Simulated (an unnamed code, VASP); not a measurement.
# Cross-check of Zr2TeWCSO2 between VASP and the unnamed code, part 2 of 2

One calculation is typed for both programs; each brings its own data sets. How far apart do they land? The structure shown is the start of the unnamed-code relaxation below; VASP solves that cell, so the two are compared at the walk's first step.

VASP 6.6.1 and the unnamed code.

So far: Set-up; the unnamed code: relaxation, PBEsol with D3(BJ).

## (3) VASP: single point, PBEsol with D3(BJ), start cell

Level of this step: PBEsol with D3(BJ), no spin polarisation; plane waves and PAW (W, S, Te, C, Zr_sv, O) (VASP).

The same cell, functional, mesh and smearing now go to VASP, with its own data sets.

Lines of VASP's logs that name or quote its potential files are left out.

INCAR reads:

```
SYSTEM = Zr2TeWCSO2
PREC = Accurate
ENCUT = 520
EDIFF = 1E-06
NELM = 120
ISMEAR = -1
SIGMA = 0.02
LREAL = .FALSE.
ALGO = Normal
GGA = PS
IVDW = 12
NBANDS = 37
LASPH = .TRUE.
LORBIT = 11
LWAVE = .FALSE.
LCHARG = .FALSE.
ISIF = 2
LDIPOL = .TRUE.
IDIPOL = 3
DIPOL = 0.5 0.5 0.513
LVHAR = .TRUE.
GGA_COMPAT = .FALSE.
EFERMI = MIDGAP
NELMDL = -8
KPAR = 2
```

POSCAR reads:

```
Zr2TeWCSO2
1.0
    3.3387500000      0.0000000000      0.0000000000
   -1.6693750000      2.8914420000      0.0000000000
    0.0000000000      0.0000000000     48.7000000000
W S Te C Zr O
1 1 1 1 2 2
Direct
    0.3333333333      0.6666666667      0.4245379877
    0.6666666667      0.3333333333      0.4592402464
    0.6666666667      0.3333333333      0.3898357290
    0.6666666667      0.3333333333      0.5639630390
    0.0000000000      0.0000000000      0.5906570842
    0.3333333333      0.6666666667      0.5372689938
    0.3333333333      0.6666666667      0.6101642710
    0.0000000000      0.0000000000      0.5177618070
```

KPOINTS reads:

```
Automatic mesh
0
Gamma
9 9 1
0 0 0
```

Potentials, in the order of the species: W, S, Te, C, Zr_sv and O (PBE family, release 64).

On the command line:

```
mpirun -np 2 vasp_std
```

Numbers of over 12 decimals in the logs are rounded to 6 here.

Log:

```text
[banner, memory and clock lines left out]
running    2 mpi-ranks, on    1 nodes
 distrk:  each k-point on    1 cores,    2 groups
 distr:  one band on    1 cores,    1 groups

 POSCAR found type information on POSCAR W S TeC ZrO
 POSCAR found :  6 types and       8 ions
|                                                                             |
|               ----> ADVICE to this user running VASP <----                  |
|                                                                             |
|     You enforced a specific xc type in the INCAR file but a different       |
|     [... a line on the potential file left out ...]
|     I HOPE YOU KNOW WHAT YOU ARE DOING!                                     |
|                                                                             |

 LDA part: xc-table for (Slater+PW92), standard interpolation
 POSCAR, INCAR and KPOINTS ok, starting setup
 FFT: planning ... GRIDC
 FFT: planning ... GRID_SOFT
 FFT: planning ... GRID
 WAVECAR not read
 entering main loop
       N       E                     dE             d eps       ncg     rms          rms(c)
DAV:   1     0.564559297976E+03    0.56456E+03   -0.25124E+04  1040   0.124E+03
DAV:   2    -0.583442488629E+01   -0.57039E+03   -0.56063E+03  1263   0.315E+02
DAV:   3    -0.782834110978E+02   -0.72449E+02   -0.71650E+02  1230   0.112E+02
DAV:   4    -0.825667222787E+02   -0.42833E+01   -0.42703E+01  1443   0.262E+01
DAV:   5    -0.827410551497E+02   -0.17433E+00   -0.17426E+00  1310   0.400E+00
DAV:   6    -0.827459729991E+02   -0.49178E-02   -0.49172E-02  1368   0.783E-01
DAV:   7    -0.827462140358E+02   -0.24104E-03   -0.24103E-03  1344   0.131E-01
DAV:   8    -0.827462195230E+02   -0.54872E-05   -0.54871E-05  1352   0.249E-02    0.411E+01
DAV:   9    -0.107179432500E+03   -0.24433E+02   -0.14378E+02  1248   0.480E+01    0.567E+01
DAV:  10    -0.181528071804E+03   -0.74349E+02   -0.20628E+03  1558   0.676E+01    0.425E+01
DAV:  11    -0.922822338255E+02    0.89246E+02   -0.23637E+03  1584   0.797E+01    0.652E+01
DAV:  12    -0.133750406723E+03   -0.41468E+02   -0.37192E+02  1168   0.654E+01    0.490E+01
DAV:  13    -0.914737416458E+02    0.42277E+02   -0.13316E+03  1289   0.725E+01    0.244E+01
DAV:  14    -0.966845885743E+02   -0.52108E+01   -0.15157E+02  1224   0.408E+01    0.235E+01
[...]
DAV:  85    -0.717240111560E+02   -0.65564E-04   -0.11962E-04   969   0.449E-02    0.112E+00
DAV:  86    -0.717242296671E+02   -0.21851E-03   -0.11693E-04  1190   0.975E-02    0.112E+00
DAV:  87    -0.717242101522E+02    0.19515E-04   -0.53502E-05  1123   0.478E-02    0.110E+00
DAV:  88    -0.717242432042E+02   -0.33052E-04   -0.11198E-05   952   0.147E-02    0.109E+00
DAV:  89    -0.717242141691E+02    0.29035E-04   -0.90021E-04  1323   0.274E-01    0.119E+00
DAV:  90    -0.717242299590E+02   -0.15790E-04   -0.21154E-04  1035   0.546E-02    0.121E+00
DAV:  91    -0.717242112665E+02    0.18692E-04   -0.65945E-06  1160   0.910E-03    0.121E+00
DAV:  92    -0.717242115809E+02   -0.31436E-06   -0.17797E-07   648   0.236E-03
   1 F= -.73892169E+02 E0= -.73892169E+02  d E =-.128804E-08
```

OUTCAR, selected parts (step 3):

```text
ion  position               nearest neighbor table
   1  0.333  0.667  0.425-   2 2.56   3 2.56   2 2.56   3 2.56   2 2.56   3 2.56
   2  0.667  0.333  0.459-   1 2.56   1 2.56   1 2.56
   3  0.667  0.333  0.390-   1 2.56   1 2.56   1 2.56
   4  0.667  0.333  0.564-   6 2.33   5 2.33   5 2.33   6 2.33   5 2.33   6 2.33
   5  0.000  0.000  0.591-   7 2.15   7 2.15   7 2.15   4 2.33   4 2.33   4 2.33   6 3.24   6 3.24
                             6 3.24
   6  0.333  0.667  0.537-   8 2.15   8 2.15   8 2.15   4 2.33   4 2.33   4 2.33   5 3.24   5 3.24
                             5 3.24
   7  0.333  0.667  0.610-   5 2.15   5 2.15   5 2.15
   8  0.000  0.000  0.518-   6 2.15   6 2.15   6 2.15

  LATTYP: Found a hexagonal cell.
 ALAT       =     3.3387500000
 C/A-ratio  =    14.5862972669

 Subroutine GETGRP returns: Found  6 space group operations
 (whereof  6 operations were pure point group operations)

The static configuration has the point symmetry C_3v.

 Found     12 irreducible k-points:

   k-points           NKPTS =     12   k-points in BZ     NKDIM =     12   number of bands    NBANDS=     37

   dimension x,y,z NGX =    28 NGY =   28 NGZ =  378
   dimension x,y,z NGXF=    56 NGYF=   56 NGZF=  756

   ENCUT  =  520.0 eV  38.22 Ry    6.18 a.u.   6.21  6.21 90.55*2*pi/ulx,y,z

   NELECT =      58.0000    total number of electrons

 k-points in reciprocal lattice and weights: Automatic mesh
   0.00000000  0.00000000  0.00000000       0.012
   0.11111111  0.00000000  0.00000000       0.074
   0.22222222  0.00000000  0.00000000       0.074
   0.33333333  0.00000000  0.00000000       0.074
   0.44444444  0.00000000  0.00000000       0.074
   0.11111111  0.11111111  0.00000000       0.074
   0.22222222  0.11111111  0.00000000       0.148
   0.33333333  0.11111111  0.00000000       0.148
   0.44444444  0.11111111  0.00000000       0.074
   0.22222222  0.22222222  0.00000000       0.074
   0.33333333  0.22222222  0.00000000       0.148
   0.33333333  0.33333333  0.00000000       0.025

 dipolmoment           0.000000      0.000000      0.054637 electrons x Angstroem

 average (electrostatic) potential at core
       1 -47.2100       2 -93.2735       3 -95.8104       4 -55.2331       5 -85.2755
       6 -85.2830       7 -77.1810       8 -76.9854

 E-fermi :  -1.6487

 k-point     1 :       0.0000    0.0000    0.0000
  band No.  band energies     occupation
    ...
     25      -3.0688      2.00000
     26      -3.0651      2.00000
     27      -2.4468      2.00000
     28      -2.4468      2.00000
     29      -2.2912      2.00000
     30      -0.5752      0.00000
     31      -0.5752      0.00000
     32       0.1822      0.00000
     33       0.2212      0.00000
     34       0.2212      0.00000
    ...

 k-point     2 :       0.1111    0.0000    0.0000
  band No.  band energies     occupation
    ...
     25      -3.2924      2.00000
     26      -3.0655      2.00000
     27      -2.8590      2.00000
     28      -2.8469      2.00000
     29      -2.3851      2.00000
     30      -0.5425      0.00000
     31      -0.0649      0.00000
     32       0.0038      0.00000
     33       0.2830      0.00000
     34       0.3243      0.00000
    ...

 k-point     3 :       0.2222    0.0000    0.0000
  band No.  band energies     occupation
    ...
     25      -3.5245      2.00000
     26      -3.3538      2.00000
     27      -3.3219      2.00000
     28      -2.9383      2.00000
     29      -2.7633      2.00000
     30      -0.8969      0.00000
     31      -0.1257      0.00000
     32       0.2232      0.00000
     33       0.6832      0.00000
     34       0.9304      0.00000
    ...

 Edisp (eV)   -2.16796

  Total      -4.65326    -4.65326     3.15262    -0.00000     0.00000    -0.00000
  in kB     -15.85771   -15.85771    10.74372    -0.00000     0.00000    -0.00000
  external pressure =       -6.99 kB  Pullay stress =        0.00 kB

  energy-cutoff  :      520.00
  volume of cell :      470.14
      direct lattice vectors                 reciprocal lattice vectors
     3.338750000  0.000000000  0.000000000     0.299513291  0.172924098  0.000000000
    -1.669375000  2.891442000  0.000000000     0.000000000  0.345848196  0.000000000
     0.000000000  0.000000000 48.700000000     0.000000000  0.000000000  0.020533881

 POSITION                                       TOTAL-FORCE (eV/Angst)
 -----------------------------------------------------------------------------------
     -0.00000      1.92763     20.67500         0.000000     -0.000000      6.023400
      1.66938      0.96381     22.36500         0.000000     -0.000000     -2.626624
      1.66938      0.96381     18.98500         0.000000     -0.000000     -3.235592
      1.66938      0.96381     27.46500         0.000000     -0.000000      0.024229
      0.00000      0.00000     28.76500        -0.000000     -0.000000      2.381114
     -0.00000      1.92763     26.16500         0.000000     -0.000000     -2.508065
     -0.00000      1.92763     29.71500         0.000000      0.000000     -0.811534
      0.00000      0.00000     25.21500        -0.000000      0.000000      0.753072
 -----------------------------------------------------------------------------------
    total drift:                                0.000001     -0.000001      0.004390

  FREE ENERGIE OF THE ION-ELECTRON SYSTEM (eV)
  ---------------------------------------------------
  free  energy   TOTEN  =       -73.8921689137 eV

  energy  without entropy=      -73.8921689124  energy(sigma->0) =      -73.89216891

 vacuum level on the upper side and lower side of the slab         3.843         2.819

 total charge
# of ion       s       p       d       tot
------------------------------------------
    1        0.536   0.606   4.254   5.395
    2        1.358   2.246   0.000   3.605
    3        1.381   2.105   0.104   3.589
    4        0.870   1.533   0.000   2.403
    5        2.182   6.053   1.503   9.737
    6        2.182   6.054   1.514   9.750
    7        1.567   3.451   0.000   5.018
    8        1.567   3.416   0.000   4.983
--------------------------------------------------
tot         11.642  25.464   7.374  44.481

[... 3 further parts left out ...]
```

This run has no spin polarisation, so a moment on W, if there is one, isn't seen.

## (4) Differences

Known differences besides the potentials themselves: the unnamed code cuts the interaction across the vacuum, VASP repeats the sheet with a dipole correction (LDIPOL); the data sets hold 76 valence electrons in the unnamed code (on its PAW soft_1 files) and 58 in VASP; the cutoff is 420 eV in the unnamed code and 520 eV in VASP; the unnamed code makes its cores anew for this functional, VASP keeps those of its PBE data sets. Total energies have different zeros and are not compared.

Forces (eV/Å; atoms numbered as in POSCAR):

| atom | unnamed code x, y, z | VASP x, y, z |
| --- | --- | --- |
| W1 | 0.000, 0.000, 6.019 | 0.000, 0.000, 6.023 |
| S2 | 0.000, 0.000, -2.588 | 0.000, 0.000, -2.627 |
| Te3 | 0.000, 0.000, -3.275 | 0.000, 0.000, -3.236 |
| C4 | 0.000, 0.000, -0.015 | 0.000, 0.000, 0.024 |
| Zr5 | 0.000, 0.000, 2.338 | 0.000, 0.000, 2.381 |
| Zr6 | 0.000, 0.000, -2.491 | 0.000, 0.000, -2.508 |
| O7 | 0.000, 0.000, -0.789 | 0.000, 0.000, -0.812 |
| O8 | 0.000, 0.000, 0.799 | 0.000, 0.000, 0.753 |

The forces differ by 20 meV/Å r.m.s., which is 1.2 % of the r.m.s. force of 1.669 eV/Å (both taken over all components). VASP's last cycles still show a density residual of 1e-01, so its state may not be settled. Where the cell holds vacuum, a pressure given here is an average over it and none of the material.

## (5) Results

```json
{"r.m.s. force difference (single point, PBEsol with D3(BJ), start cell)": "1.2 % of the r.m.s. force"}
```

The r.m.s. force difference is 1.2 % of the r.m.s. force (single point, PBEsol with D3(BJ), start cell), within the 3 % picked in this series as the mark of a large difference. The data sets hold unlike numbers of valence electrons (76 in the unnamed code and 58 in VASP), so part of the differences may come from the potentials. Such differences can come from data sets, numerical settings and the points named under the comparisons, not from the functional's error against experiment.

[Lines on the potential files, build, host, timing and source positions are cut from VASP's logs without a mark.]

[Logs are printed without paths, hosts, clocks, repeated set-up lines and the standing remarks that a program may print on its own settings, such as how far it seeks lower states.]

[Hosts, paths, dates, database ids (printed as entryN), source tags and the programs' standing remarks are cut or masked in the printed files.]

[VASP runs that did not converge can be left out without a line of their own.]
